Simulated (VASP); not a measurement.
# YBRh3 (Pm-3m) in VASP: further runs

Runs on YBRh3. Level: PBEsol. Tasks: single point.

All numbers are computed with VASP 6.6.1; they aren't measurements. Logs are shortened: lines on timing, memory, paths and dates and some standing lists are left out, and cuts for length are marked.

**1. The cell of the first run**

Symmetry: Pm-3m, No. 221, cubic system. Conventional cell: a = 4.122 Å, b = 4.122 Å, c = 4.122 Å, α = 90.00°, β = 90.00°, γ = 90.00°. Within 3.8 Å of Y (site symmetry m-3m) lie 12 Rh at 2.91 Å and 8 B at 3.57 Å. Within 2.7 Å of B (site symmetry m-3m) lie 6 Rh at 2.06 Å. Within 2.7 Å of Rh (site symmetry 4/mmm) lie 2 B at 2.06 Å.

**2. Single point, PBEsol**

The input, INCAR:

```
PREC     = Accurate       # precision mode
ENCUT    = 520            # plane-wave cutoff, eV
EDIFF    = 1E-6           # SCF threshold, eV
ISMEAR   = -1             # smearing method
SIGMA    = 0.1            # smearing width, eV
LREAL    = F              # projectors in reciprocal space
LASPH    = T              # aspherical terms in the spheres
NELM     = 80             # most SCF steps
ALGO     = Normal         # electronic algorithm
ISIF     = 2              # what is computed and relaxed
LWAVE    = F              # write WAVECAR
LCHARG   = T              # write CHGCAR
GGA      = PS             # functional
LELF     = T              # ELF
LVHAR    = T            
NBANDS   = 38             # bands
```

The input, KPOINTS:

```
Automatic mesh
0
Gamma
  4 4 4
```

The input, POSCAR:

```
YBRh3
1.0
    4.1215541958      0.0000000000      0.0000000000
    0.0000000000      4.1215541958      0.0000000000
    0.0000000000      0.0000000000      4.1215541958
Y B Rh
1 1 3
Direct
    0.0000000000      0.0000000000      0.0000000000
    0.5000000000      0.5000000000      0.5000000000
    0.5000000000      0.5000000000      0.0000000000
    0.0000000000      0.5000000000      0.5000000000
    0.5000000000      0.0000000000      0.5000000000
```

Potentials or basis: VASP PAW PBE potentials, release 64 (Y_sv, B, Rh_pv).

Command:

```
> cat potpaw_PBE.64/Y_sv/POTCAR potpaw_PBE.64/B/POTCAR potpaw_PBE.64/Rh_pv/POTCAR > POTCAR
> mpirun -np 1 vasp_std > vasp.out
```

OUTCAR:

```text
PREC = Accurate
   ENCUT = 520
   EDIFF = 1E-6
   ISMEAR = -1
   LREAL = F
   LASPH = T
   NELM = 80
   ISIF = 2
   GGA = PS

 ion  position               nearest neighbor table
   1  0.000  0.000  0.000-   3 2.91   4 2.91   5 2.91   4 2.91   5 2.91   3 2.91   4 2.91   4 2.91
                             3 2.91   5 2.91   5 2.91   3 2.91
   2  0.500  0.500  0.500-   3 2.06   4 2.06   5 2.06   3 2.06   5 2.06   4 2.06
   3  0.500  0.500  0.000-   2 2.06   2 2.06   4 2.91   5 2.91   1 2.91   4 2.91   5 2.91   1 2.91
                             5 2.91   5 2.91   1 2.91   4 2.91   4 2.91   1 2.91
   4  0.000  0.500  0.500-   2 2.06   2 2.06   3 2.91   5 2.91   1 2.91   3 2.91   1 2.91   5 2.91
                             1 2.91   1 2.91   3 2.91   5 2.91   3 2.91   5 2.91
   5  0.500  0.000  0.500-   2 2.06   2 2.06   3 2.91   4 2.91   1 2.91   3 2.91   1 2.91   3 2.91
                             4 2.91   3 2.91   1 2.91   4 2.91   1 2.91   4 2.91

  LATTYP: Found a simple cubic cell.
 ALAT       =     4.1215541958

  Lattice vectors:

 A1 = (   4.1215541958,   0.0000000000,   0.0000000000)
 A2 = (   0.0000000000,   4.1215541958,   0.0000000000)
 A3 = (   0.0000000000,   0.0000000000,   4.1215541958)

Analysis of symmetry for initial positions (statically):
=====================================================================
 Subroutine PRICEL returns:
 Original cell was already a primitive cell.

 Routine SETGRP: Setting up the symmetry group for a
 simple cubic supercell.

 Subroutine GETGRP returns: Found 48 space group operations
 (whereof 48 operations were pure point group operations)
 out of a pool of 48 trial point group operations.

The static configuration has the point symmetry O_h .

Analysis of symmetry for dynamics (positions and initial velocities):
=====================================================================
 Subroutine PRICEL returns:
 Original cell was already a primitive cell.

 Routine SETGRP: Setting up the symmetry group for a
 simple cubic supercell.

 Subroutine GETGRP returns: Found 48 space group operations
 (whereof 48 operations were pure point group operations)
 out of a pool of 48 trial point group operations.

The dynamic configuration has the point symmetry O_h .

 Subroutine INISYM returns: Found 48 space group operations
 (whereof 48 operations are pure point group operations),
 and found     1 'primitive' translations

----------------------------------------------------------------------------------------

                                     Primitive cell

  volume of cell :      70.0137

  direct lattice vectors                    reciprocal lattice vectors
     4.121554196  0.000000000  0.000000000     0.242626920  0.000000000  0.000000000
     0.000000000  4.121554196  0.000000000     0.000000000  0.242626920  0.000000000
     0.000000000  0.000000000  4.121554196     0.000000000  0.000000000  0.242626920

  length of vectors
     4.121554196  4.121554196  4.121554196     0.242626920  0.242626920  0.242626920

  position of ions in fractional coordinates (direct lattice)
     0.000000000  0.000000000  0.000000000
     0.500000000  0.500000000  0.500000000
     0.500000000  0.500000000  0.000000000
     0.000000000  0.500000000  0.500000000
     0.500000000  0.000000000  0.500000000

  ion indices of the primitive-cell ions
   primitive index   ion index
                 1           1
                 2           2
                 3           3
                 4           4
                 5           5

----------------------------------------------------------------------------------------

 KPOINTS: Automatic mesh

Automatic generation of k-mesh.
 Grid dimensions read from file:
 generate k-points for:    4    4    4

 Generating k-lattice:

  Cartesian coordinates                     Fractional coordinates (reciprocal lattice)
     0.060656730  0.000000000  0.000000000     0.250000000  0.000000000  0.000000000
     0.000000000  0.060656730  0.000000000     0.000000000  0.250000000  0.000000000
     0.000000000  0.000000000  0.060656730     0.000000000  0.000000000  0.250000000

  Length of vectors
     0.060656730  0.060656730  0.060656730

  Shift w.r.t. Gamma in fractional coordinates (k-lattice)
     0.000000000  0.000000000  0.000000000

 Subroutine IBZKPT returns following result:
 ===========================================

 Found     10 irreducible k-points:

 Following reciprocal coordinates:
            Coordinates               Weight
  0.000000  0.000000  0.000000      1.000000
  0.250000  0.000000  0.000000      6.000000
  0.500000  0.000000  0.000000      3.000000
  0.250000  0.250000  0.000000     12.000000
  0.500000  0.250000  0.000000     12.000000
  0.500000  0.500000  0.000000      3.000000
  0.250000  0.250000  0.250000      8.000000
  0.500000  0.250000  0.250000     12.000000
  0.500000  0.500000  0.250000      6.000000
  0.500000  0.500000  0.500000      1.000000
   k-points           NKPTS =     10   k-points in BZ     NKDIM =     10   number of bands    NBANDS=     38
   number of dos      NEDOS =    301   number of ions     NIONS =      5
   total plane-waves  NPLWV =  32768
   dimension x,y,z NGX =    32 NGY =   32 NGZ =   32
   dimension x,y,z NGXF=    64 NGYF=   64 NGZF=   64
   ions per type =               1   1   3
   NGX,Y,Z   is equivalent  to a cutoff of  12.91, 12.91, 12.91 a.u.
   NGXF,Y,Z  is equivalent  to a cutoff of  25.81, 25.81, 25.81 a.u.
 SYSTEM =  unknown system
   PREC   = accura    normal or accurate (medium, high low for compatibility)
   ISTART =      0    job   : 0-new  1-cont  2-samecut
   ICHARG =      2    charge: 1-file 2-atom 10-const
   ISPIN  =      1    spin polarized calculation?
   LNONCOLLINEAR =      F non collinear calculations
   LSORBIT =      F    spin-orbit coupling
   LASPH  =      T    aspherical Exc in radial PAW
   ENCUT  =  520.0 eV  38.22 Ry    6.18 a.u.   7.66  7.66  7.66*2*pi/ulx,y,z
   NELM   =     80;   NELMIN=  2; NELMDL= -5     # of ELM steps
   EDIFF  = 0.1E-05   stopping-criterion for ELM
   LREAL  =      F    real-space projection
   EDIFFG = 0.1E-04   stopping-criterion for IOM
   NSW    =      0    number of steps for IOM
   IBRION =     -1    ionic relax: 0-MD 1-quasi-New 2-CG
   NFREE  =      0    steps in history (QN), initial steepest desc. (CG)
   ISIF   =      2    stress and relaxation
   ISYM   =      2    0-nonsym 1-usesym 2-fastsym
   POTIM  = 0.5000    time-step for ionic-motion
   TEBEG  =    0.0;   TEEND  =   0.0 temperature during run
   PSTRESS=    0.0 pullay stress
   NELECT =      59.0000    total number of electrons
   NUPDOWN=      -1.0000    fix difference up-down
   EMIN   =  10.00;   EMAX   =-10.00  energy-range for DOS
   EFERMI =   0.00;   METHOD = LEGACY
   ISMEAR =    -1;   SIGMA  =   0.10  broadening in eV -4-tet -1-fermi 0-gaus
   EFERMI_NEDOS =   21; number of points for ismear=-14 and -15
   IALGO  =     38    algorithm
   IMIX   =      4    mixing-type and parameters
     AMIX     =   0.40;   BMIX     =  1.00
     AMIX_MAG =   1.60;   BMIX_MAG =  1.00
  volume/ion in A,a.u.               =      14.00        94.50
  Fermi-wavevector in a.u.,A,eV,Ry     =   1.546314  2.922111 32.532733  2.391088
  Thomas-Fermi vector in A             =   2.651568
   LORBIT       =      0    0 simple, 1 ext, 2 COOP (PROOUT), +10 PAW based schemes
   GGA     = PS    functional components
   LHFCALC =     F    Hartree Fock is set to
   AEXX    =    0.0000 exact exchange contribution
   IVDW    =     0    specifies the selected vdW correction
   LEPSILON=     F    determine dielectric tensor
   LRPA    =     F    only Hartree local field effects (RPA)
 non-spin polarized calculation
  energy-cutoff  :      520.00
  volume of cell :       70.01
 maximum number of plane-waves:      1924
 NGX is ok and might be reduce to    32
   NGX = 15   NGY = 15   NGZ = 15

 number of electron      59.0000038 magnetization

 Free energy of the ion-electron system (eV)
  ---------------------------------------------------
  ext. energy  EPLUGINS =         0.00000000
  ---------------------------------------------------
  free energy    TOTEN  =       -42.23990435 eV

  energy without entropy =      -42.16667533  energy(sigma->0) =      -42.20328984

 E-fermi :   8.8056     XC(G=0): -13.0444

 val. band max:        8.7264662142   @ k =   0.5000   0.2500   0.2500
 cond. band min:       8.9257647020   @ k =   0.5000   0.5000   0.5000
 fundamental gap:      0.1992984878
 Fermi energy:         8.8055936865

 k-point     1 :       0.0000    0.0000    0.0000
  band No.  band energies     occupation
      1     -37.6689      2.00000
      2     -37.6689      2.00000
      3     -37.6689      2.00000
      4     -37.1408      2.00000
      5     -37.1408      2.00000
      6     -37.1408      2.00000
[... 30 lines left out ...]
     37      15.0273      0.00000
     38      16.6418      0.00000

 k-point     2 :       0.2500    0.0000    0.0000
  band No.  band energies     occupation
      1     -37.6621      2.00000
      2     -37.6621      2.00000
      3     -37.6553      2.00000
      4     -37.1587      2.00000
      5     -37.1446      2.00000
      6     -37.1446      2.00000
[... 30 lines left out ...]
     37      14.8843      0.00000
     38      16.0786      0.00000

 k-point     3 :       0.5000    0.0000    0.0000
  band No.  band energies     occupation
      1     -37.6552      2.00000
      2     -37.6552      2.00000
      3     -37.6408      2.00000
      4     -37.1776      2.00000
      5     -37.1507      2.00000
      6     -37.1507      2.00000
[... 30 lines left out ...]
     37      14.7640      0.00000
[... 207 lines left out ...]
 k-point     9 :       0.5000    0.5000    0.2500
  band No.  band energies     occupation
      1     -37.8144      2.00000
      2     -37.5737      2.00000
      3     -37.5313      2.00000
      4     -37.2527      2.00000
      5     -37.2211      2.00000
      6     -37.2211      2.00000
[... 30 lines left out ...]
     37      15.2778      0.00000
     38      15.8791      0.00000

 k-point    10 :       0.5000    0.5000    0.5000
  band No.  band energies     occupation
      1     -37.8546      2.00000
      2     -37.5312      2.00000
      3     -37.5312      2.00000
      4     -37.2500      2.00000
      5     -37.2500      2.00000
      6     -37.2500      2.00000
[... 30 lines left out ...]
     37      14.5834      0.00000
     38      16.8382      0.00000

------------------------ aborting loop because EDIFF is reached ----------------------------------------

  FORCE on cell =-STRESS in cart. coord.  units (eV):
  Direction    XX          YY          ZZ          XY          YZ          ZX
  --------------------------------------------------------------------------------------
  -------------------------------------------------------------------------------------
  Total        1.8469256      1.8469256      1.8469256      0.0000000     -0.0000000      0.0000000
  in kB       42.2646160     42.2646160     42.2646160      0.0000000     -0.0000000      0.0000000
  external PRESSURE =      42.2646160 kB  Pullay stress =       0.0000000 kB

 VOLUME and BASIS-vectors are now :
 -----------------------------------------------------------------------------
  energy-cutoff  :      520.00
  volume of cell :       70.01
      direct lattice vectors                 reciprocal lattice vectors
     4.121554196  0.000000000  0.000000000     0.242626920  0.000000000  0.000000000
     0.000000000  4.121554196  0.000000000     0.000000000  0.242626920  0.000000000
     0.000000000  0.000000000  4.121554196     0.000000000  0.000000000  0.242626920

 POSITION                                       TOTAL-FORCE (eV/Angst)
 -----------------------------------------------------------------------------------
      0.00000      0.00000      0.00000         0.000000      0.000000      0.000000
      2.06078      2.06078      2.06078         0.000000      0.000000      0.000000
      2.06078      2.06078      0.00000         0.000000      0.000000      0.000000
      0.00000      2.06078      2.06078         0.000000      0.000000      0.000000
      2.06078      0.00000      2.06078         0.000000      0.000000      0.000000
 -----------------------------------------------------------------------------------
    total drift:                                0.000000     -0.000000     -0.000000

  FREE ENERGIE OF THE ION-ELECTRON SYSTEM (eV)
  ---------------------------------------------------
  free  energy   TOTEN  =       -42.2399043493 eV

  energy  without entropy=      -42.1666753332  energy(sigma->0) =      -42.20328984
```

Wall time 23 s (1 thread of Intel Xeon Platinum 8259CL at 2.50GHz (Skylake/Cascade Lake), shared host); peak memory 0.19 GiB.

Results:

```
Free energy            : -42.2399 eV
Pressure               : 4.2 GPa
Band gap on the k mesh : zero (an odd number of electrons rules out a gap without spin polarisation)
```

Levels at points of the mesh, in eV from the Fermi level:
```csv
k point,band 25,band 26,band 27,band 28,band 29,band 30,band 31,band 32,band 33,band 34
"(0.00, 0.00, 0.00)",-1.34,-0.75,-0.75,-0.75,0.29,0.30,0.30,0.30,3.87,3.87
"(0.50, 0.00, 0.00)",-1.57,-1.45,-1.24,-1.24,-0.80,0.30,1.89,1.89,3.31,3.77
"(0.50, 0.50, 0.00)",-2.40,-2.38,-1.50,-1.23,-0.93,-0.67,1.64,1.64,3.18,3.18
"(0.50, 0.50, 0.50)",-1.35,-1.35,0.12,0.12,0.12,1.55,1.55,1.55,2.31,2.31
```

Caveat: the k points lie up to 0.38 Å⁻¹ apart, too coarse for converged energies and pressures of a metal; the PAW data sets were made with another functional, which shifts forces and pressure a little.

**3. Single point, PBEsol**

This run uses another cell than the first one, of 14.29 Å³/atom.

The input, INCAR:

```
SYSTEM = YBRh3
PREC     = Accurate       ! precision mode
ENCUT    = 520            ! plane-wave cutoff, eV
EDIFF    = 1E-7           ! SCF threshold, eV
ISMEAR   = -1             ! smearing method
SIGMA    = 0.1            ! smearing width, eV
LREAL    = .False.        ! projectors in reciprocal space
LASPH    = .True.         ! aspherical terms in the spheres
NELM     = 60             ! most SCF steps
ALGO     = Normal         ! electronic algorithm
ISIF     = 2              ! what is computed and relaxed
LWAVE    = .False.        ! write WAVECAR
LCHARG   = .True.         ! write CHGCAR
GGA      = PS             ! functional
LELF     = .True.         ! ELF
LVHAR    = .True.       
NBANDS   = 38             ! bands
```

The input, KPOINTS:

```
regular mesh
0
Gamma
  4 4 4
  0 0 0
```

POSCAR: that of step 2 with these lines changed.

```diff
@@ -2,5 +2,5 @@
 1.0
-    4.1215541958      0.0000000000      0.0000000000
-    0.0000000000      4.1215541958      0.0000000000
-    0.0000000000      0.0000000000      4.1215541958
+    4.1494033798      0.0000000000      0.0000000000
+    0.0000000000      4.1494033798      0.0000000000
+    0.0000000000      0.0000000000      4.1494033798
 Y B Rh
```

Potentials or basis: VASP PAW PBE potentials, release 64 (Y_sv, B, Rh_pv).

Command:

```
> cat potpaw_PBE.64/Y_sv/POTCAR potpaw_PBE.64/B/POTCAR potpaw_PBE.64/Rh_pv/POTCAR > POTCAR
> mpirun -np 1 vasp_std > vasp.out
```

Run time: 27 s. Hardware: 1 thread of Intel Xeon Platinum 8259CL at 2.50GHz (Skylake/Cascade Lake), shared host; peak memory 0.2 GiB.

It converged, with:

- Free energy: -42.2591 eV
- Pressure: 0.0 GPa
- Band gap on the k mesh: zero (an odd number of electrons rules out a gap without spin polarisation)

Levels at points of the mesh, in eV from the Fermi level:
| k point | band 27 | band 28 | band 29 | band 30 | band 31 | band 32 |
| --- | --- | --- | --- | --- | --- | --- |
| (0.00, 0.00, 0.00) | -0.73 | -0.73 | 0.28 | 0.28 | 0.28 | 0.28 |
| (0.50, 0.00, 0.00) | -1.20 | -1.20 | -0.77 | 0.29 | 1.86 | 1.86 |
| (0.50, 0.50, 0.00) | -1.45 | -1.19 | -0.90 | -0.63 | 1.59 | 1.59 |
| (0.50, 0.50, 0.50) | 0.11 | 0.11 | 0.11 | 1.51 | 1.51 | 1.51 |

Caveat: the k points lie up to 0.38 Å⁻¹ apart, too coarse for converged energies and pressures of a metal; the PAW data sets were made with another functional, which shifts forces and pressure a little.

(Continued in part 2 of 2.)

The gap in the log of VASP goes by the Fermi energy; the results here count the filled bands.